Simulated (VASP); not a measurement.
# SrTiO3 (Pm-3m) in VASP: a series of runs, part 2 of 2

VASP 6.6.1. Earlier steps stand in the parts before.

**5. Relaxation of cell and atoms, PBEsol, target pressure 3 GPa, at which the enthalpy is minimised**

Contents of INCAR:

```
SYSTEM = SrTiO3
PREC = Accurate
ENCUT = 600
EDIFF = 1E-6
ISMEAR = -1
SIGMA = 0.05
LREAL = .False.
LASPH = .True.
NELM = 80
ALGO = Normal
ISIF = 3
LWAVE = .False.
LCHARG = .False.
GGA = PS
IBRION = 2
NSW = 40
EDIFFG = -0.02
PSTRESS = 30
```

Contents of KPOINTS:

```
Automatic mesh
0
Gamma
  9 9 9
  0 0 0
```

Contents of POSCAR:

```
SrTiO3
1.0
    3.9050000000      0.0000000000      0.0000000000
    0.0000000000      3.9050000000      0.0000000000
    0.0000000000      0.0000000000      3.9050000000
O Sr Ti
3 1 1
Direct
    0.5000000000      0.0000000000      0.0000000000
    0.0000000000      0.5000000000      0.0000000000
    0.0000000000      0.0000000000      0.5000000000
    0.5000000000      0.5000000000      0.5000000000
    0.0000000000      0.0000000000      0.0000000000
```

Potentials or basis: VASP PAW PBE potentials, release 64 (O, Sr_sv, Ti_sv).

Launch:

```
$ cat potpaw_PBE.64/O/POTCAR potpaw_PBE.64/Sr_sv/POTCAR potpaw_PBE.64/Ti_sv/POTCAR > POTCAR
$ mpirun -np 1 vasp_std > vasp.out
```

OUTCAR:

```text
SYSTEM = SrTiO3
   PREC = Accurate
   ENCUT = 600
   EDIFF = 1E-6
   ISMEAR = -1
   LREAL = .False.
   LASPH = .True.
   NELM = 80
   ISIF = 3
   GGA = PS
   IBRION = 2
   NSW = 40
   EDIFFG = -0.02
   PSTRESS = 30

 ion  position               nearest neighbor table
   1  0.500  0.000  0.000-   5 1.95   5 1.95   4 2.76   4 2.76   4 2.76   4 2.76
   2  0.000  0.500  0.000-   5 1.95   5 1.95   4 2.76   4 2.76   4 2.76   4 2.76
   3  0.000  0.000  0.500-   5 1.95   5 1.95   4 2.76   4 2.76   4 2.76   4 2.76
   4  0.500  0.500  0.500-   1 2.76   2 2.76   3 2.76   1 2.76   2 2.76   1 2.76   3 2.76   1 2.76
                             2 2.76   3 2.76   2 2.76   3 2.76   5 3.38   5 3.38   5 3.38   5 3.38
   5  0.000  0.000  0.000-   1 1.95   2 1.95   3 1.95   3 1.95   2 1.95   1 1.95   4 3.38   4 3.38
                             4 3.38   4 3.38   4 3.38   4 3.38   4 3.38   4 3.38

  LATTYP: Found a simple cubic cell.
 ALAT       =     3.9050000000

  Lattice vectors:

 A1 = (   3.9050000000,   0.0000000000,   0.0000000000)
 A2 = (   0.0000000000,   3.9050000000,   0.0000000000)
 A3 = (   0.0000000000,   0.0000000000,   3.9050000000)

Analysis of symmetry for initial positions (statically):
[... 180 lines left out ...]

  energy without entropy =      -42.02113828  energy(sigma->0) =      -42.02113828

------------------------ aborting loop because EDIFF is reached ----------------------------------------

  FORCE on cell =-STRESS in cart. coord.  units (eV):
  Direction    XX          YY          ZZ          XY          YZ          ZX
  --------------------------------------------------------------------------------------
  -------------------------------------------------------------------------------------
  Total       -0.5476466     -0.5476466     -0.5476466      0.0000000      0.0000000      0.0000000
  in kB      -14.7349230    -14.7349230    -14.7349230      0.0000000      0.0000000      0.0000000
  external PRESSURE =     -44.7349230 kB  Pullay stress =      30.0000000 kB
[... 69 lines left out ...]
--------------------------------------- Ionic step        3  -------------------------------------------

 number of electron      39.9999990 magnetization

 Free energy of the ion-electron system (eV)
  ---------------------------------------------------
  ext. energy  EPLUGINS =         0.00000000
  ---------------------------------------------------
  free energy    TOTEN  =       -42.01493057 eV

  energy without entropy =      -42.01493057  energy(sigma->0) =      -42.01493057

 E-fermi :   5.1576     XC(G=0): -11.6652

 val. band max:        4.1767613895   @ k =   0.4444   0.4444   0.4444
 cond. band min:       6.0611125419   @ k =   0.0000   0.0000   0.0000
 fundamental gap:      1.8843511524
 Fermi energy:         5.1575510757

 k-point     1 :       0.0000    0.0000    0.0000
  band No.  band energies     occupation
      1     -51.8842      2.00000
      2     -28.3553      2.00000
      3     -28.2633      2.00000
      4     -28.2633      2.00000
      5     -28.2633      2.00000
      6     -13.2270      2.00000
[... 637 lines left out ...]
     23       8.3646      0.00000
     24      10.0761      0.00000

 [... further k-points ...]
[... 5 lines left out ...]
  --------------------------------------------------------------------------------------
  -------------------------------------------------------------------------------------
  Total        1.0796479      1.0796479      1.0796479      0.0000000      0.0000000     -0.0000000
  in kB       29.7399984     29.7399984     29.7399984      0.0000000      0.0000000     -0.0000000
  external PRESSURE =      -0.2600016 kB  Pullay stress =      30.0000000 kB
[... 24 lines left out ...]
  energy  without entropy=      -42.0149305653  energy(sigma->0) =      -42.01493057

  enthalpy is  TOTEN    =       -40.9258439083 eV   P V=        1.0890866576

 reached required accuracy - stopping structural energy minimisation
```

OSZICAR:

```text
N       E                     dE             d eps       ncg     rms          rms(c)
DAV:   1     0.471764896003E+03    0.47176E+03   -0.23146E+04  1680   0.201E+03
DAV:   2     0.421851324227E+01   -0.46755E+03   -0.46083E+03  1912   0.520E+02
DAV:   3    -0.488325281868E+02   -0.53051E+02   -0.52103E+02  2008   0.159E+02
[... 33 lines left out ...]
DAV:   6    -0.420145111542E+02   -0.10201E-02   -0.19753E-03  2136   0.266E-01    0.174E-01
DAV:   7    -0.420148998959E+02   -0.38874E-03   -0.10443E-03  2856   0.163E-01    0.437E-02
DAV:   8    -0.420149242538E+02   -0.24358E-04   -0.44247E-05  1912   0.510E-02    0.163E-02
DAV:   9    -0.420149300623E+02   -0.58085E-05   -0.32165E-05  2560   0.454E-02    0.508E-03
DAV:  10    -0.420149305659E+02   -0.50365E-06   -0.34109E-06  1488   0.134E-02
   3 F= -.40925844E+02 E0= -.40925844E+02  d E =-.197029E-01
```

CONTCAR:

```text
SrTiO3
   1.00000000000000
     3.8745141835875856    0.0000000000000000    0.0000000000000000
     0.0000000000000000    3.8745141835875856    0.0000000000000000
     0.0000000000000000    0.0000000000000000    3.8745141835875856
  O               Sr              Ti
     3     1     1
Direct
     0.5000000000000000    0.0000000000000000    0.0000000000000000
     0.0000000000000000    0.5000000000000000    0.0000000000000000
     0.0000000000000000    0.0000000000000000    0.5000000000000000
     0.5000000000000000    0.5000000000000000    0.5000000000000000
     0.0000000000000000    0.0000000000000000    0.0000000000000000

  0.00000000E+00  0.00000000E+00  0.00000000E+00
  0.00000000E+00  0.00000000E+00  0.00000000E+00
  0.00000000E+00  0.00000000E+00  0.00000000E+00
  0.00000000E+00  0.00000000E+00  0.00000000E+00
  0.00000000E+00  0.00000000E+00  0.00000000E+00
```

Wall time 52 s (1 thread of Intel Xeon 6975P-C (Granite Rapids), shared host); peak memory 0.22 GiB.

What came out:

```yaml
Free_energy: -42.0149 eV
Relaxed_volume: 11.63 Å³/atom
Relaxed_cell: a = 3.875 Å, b = 3.875 Å, c = 3.875 Å, α = 90.00°, β = 90.00°, γ = 90.00°
Space_group_after_relaxing_to_0.05_Å: Pm-3m (No. 221)
Energy_change_on_relaxing_the_enthalpy_is_what_falls: +1.2 meV/atom
Ionic_steps: 3
Pressure_after_relaxing: 3.0 GPa
Band_gap_on_the_k_mesh: 1.88 eV, indirect (least direct gap 2.19 eV)
```

The path:
```tsv
step	energy change (eV)	largest force (eV/Å)	pressure (GPa)	volume (Å³)
1	0.0000	0.0000	-1.47	59.55
2	0.0557	0.0000	8.19	56.73
3	0.0062	0.0000	2.97	58.16
```

Final structure:
```
O Sr Ti
1.0
     3.87451    0.00000    0.00000
     0.00000    3.87451    0.00000
     0.00000    0.00000    3.87451
O Sr Ti
3 1 1
Cartesian
  1.9373 0.0000 0.0000
  0.0000 1.9373 0.0000
  0.0000 0.0000 1.9373
  1.9373 1.9373 1.9373
  0.0000 0.0000 0.0000
```

Caveat: the cell is relaxed towards a set pressure, so the enthalpy falls and the energy may rise; the PAW data sets were made with another functional, which shifts forces and pressure a little; an odd mesh through Γ misses points on the zone boundary, where band edges often lie.

**6. Relaxation of cell and atoms, PBEsol, target pressure 6 GPa, at which the enthalpy is minimised**

INCAR, as its differences from that of step 5:

```diff
@@ -17,2 +17,2 @@
 EDIFFG = -0.02
-PSTRESS = 30
+PSTRESS = 60
```

KPOINTS is that of step 5.

POSCAR is that of step 5.

Potentials or basis: VASP PAW PBE potentials, release 64 (O, Sr_sv, Ti_sv).

Launch:

```
$ cat potpaw_PBE.64/O/POTCAR potpaw_PBE.64/Sr_sv/POTCAR potpaw_PBE.64/Ti_sv/POTCAR > POTCAR
$ mpirun -np 1 vasp_std > vasp.out
```

It took 52 s on 1 thread of Intel Xeon 6975P-C (Granite Rapids), shared host; peak memory 0.23 GiB.

The run converged. Its results:

```
Free energy                                            : -41.9918 eV
Relaxed volume                                         : 11.47 Å³/atom
Relaxed cell                                           : a = 3.856 Å, b = 3.856 Å, c = 3.856 Å, α = 90.00°, β = 90.00°, γ = 90.00°
Space group after relaxing (to 0.05 Å)                 : Pm-3m (No. 221)
Energy change on relaxing (the enthalpy is what falls) : +5.9 meV/atom
Ionic steps                                            : 3
Pressure after relaxing                                : 5.9 GPa
Band gap on the k mesh                                 : 1.91 eV, indirect (least direct gap 2.20 eV)
```

The path:
```
step  energy change (eV)  largest force (eV/Å)  pressure (GPa)  volume (Å³)
   1              0.0000                0.0000           -1.47        59.55
   2              0.1931                0.0000           15.96        54.89
   3              0.0293                0.0000            5.90        57.33
```

Final structure:
```xyz
5
Lattice="3.8559 0.0000 0.0000 0.0000 3.8559 0.0000 0.0000 0.0000 3.8559" Properties=species:S:1:pos:R:3 pbc="T T T"
O     1.9279    0.0000    0.0000
O     0.0000    1.9279    0.0000
O     0.0000    0.0000    1.9279
Sr    1.9279    1.9279    1.9279
Ti    0.0000    0.0000    0.0000
```

Levels at points of the mesh, in eV from the valence-band top:
```
           k point  band 17  band 18  band 19  band 20  band 21  band 22  band 23  band 24
(0.00, 0.00, 0.00)    -1.21    -0.29    -0.29    -0.29     1.91     1.91     1.91     4.64
```

Caveat: the cell is relaxed towards a set pressure, so the enthalpy falls and the energy may rise; the PAW data sets were made with another functional, which shifts forces and pressure a little; an odd mesh through Γ misses points on the zone boundary, where band edges often lie.

**7. Relaxation of cell and atoms, PBEsol, target pressure 9 GPa, at which the enthalpy is minimised**

INCAR, as its differences from that of step 6:

```diff
@@ -17,2 +17,2 @@
 EDIFFG = -0.02
-PSTRESS = 60
+PSTRESS = 90
```

KPOINTS is that of step 6.

POSCAR is that of step 6.

Launch:

```
$ cat potpaw_PBE.64/O/POTCAR potpaw_PBE.64/Sr_sv/POTCAR potpaw_PBE.64/Ti_sv/POTCAR > POTCAR
$ mpirun -np 1 vasp_std > vasp.out
```

Run time: 53 s. Hardware: 1 thread of Intel Xeon 6975P-C (Granite Rapids), shared host; peak memory 0.23 GiB.

Results (log left out):

| Quantity | Value |
| --- | --- |
| Free energy | -41.9564 eV |
| Relaxed volume | 11.31 Å³/atom |
| Relaxed cell | a = 3.839 Å, b = 3.839 Å, c = 3.839 Å, α = 90.00°, β = 90.00°, γ = 90.00° |
| Space group after relaxing (to 0.05 Å) | Pm-3m (No. 221) |
| Energy change on relaxing (the enthalpy is what falls) | +12.9 meV/atom |
| Ionic steps | 3 |
| Pressure after relaxing | 8.8 GPa |
| Band gap on the k mesh | 1.93 eV, indirect (least direct gap 2.21 eV) |

The path:
```tsv
step	energy change (eV)	largest force (eV/Å)	pressure (GPa)	volume (Å³)
1	0.0000	0.0000	-1.47	59.55
2	0.4217	0.0000	25.04	53.09
3	0.0647	0.0000	8.85	56.56
```

Final structure:
```
O Sr Ti
1.0
     3.83851    0.00000    0.00000
     0.00000    3.83851    0.00000
     0.00000    0.00000    3.83851
O Sr Ti
3 1 1
Direct
  0.50000 0.00000 0.00000
  0.00000 0.50000 0.00000
  0.00000 0.00000 0.50000
  0.50000 0.50000 0.50000
  0.00000 0.00000 0.00000
```

Levels at points of the mesh, in eV from the valence-band top:
| k point | band 18 | band 19 | band 20 | band 21 | band 22 | band 23 |
| --- | --- | --- | --- | --- | --- | --- |
| (0.00, 0.00, 0.00) | -0.28 | -0.28 | -0.28 | 1.93 | 1.93 | 1.93 |

Caveat: the cell is relaxed towards a set pressure, so the enthalpy falls and the energy may rise; the PAW data sets were made with another functional, which shifts forces and pressure a little; an odd mesh through Γ misses points on the zone boundary, where band edges often lie.

**8. The runs side by side**

```tsv
level	cell	P gpa	target pressure	gap on the mesh (eV)	pressure (GPa)
PBE	relaxed to 6 GPa	6	6 GPa	1.91	6.1
PBE	relaxed to 9 GPa	9	9 GPa	1.94	9.2
PBEsol	relaxed	0	-	1.86	0.0
PBEsol	relaxed to 3 GPa	3	3 GPa	1.88	3.0
PBEsol	relaxed to 6 GPa	6	6 GPa	1.91	5.9
PBEsol	relaxed to 9 GPa	9	9 GPa	1.93	8.8
```

Alike in all rows: task relaxation of cell and atoms; potentials or basis VASP PAW PBE potentials, release 64 (O, Sr_sv, Ti_sv); no spin polarisation; k mesh 9 × 9 × 9; cutoff (eV) 600; smearing fermi-dirac 0.05 eV.

Caveats: an odd mesh through Γ misses points on the zone boundary, where band edges often lie; the cell is relaxed towards a set pressure, so the enthalpy falls and the energy may rise (some runs); the PAW data sets were made with another functional, which shifts forces and pressure a little (some runs).

Absolute energies hang on the potentials; compare differences alone.
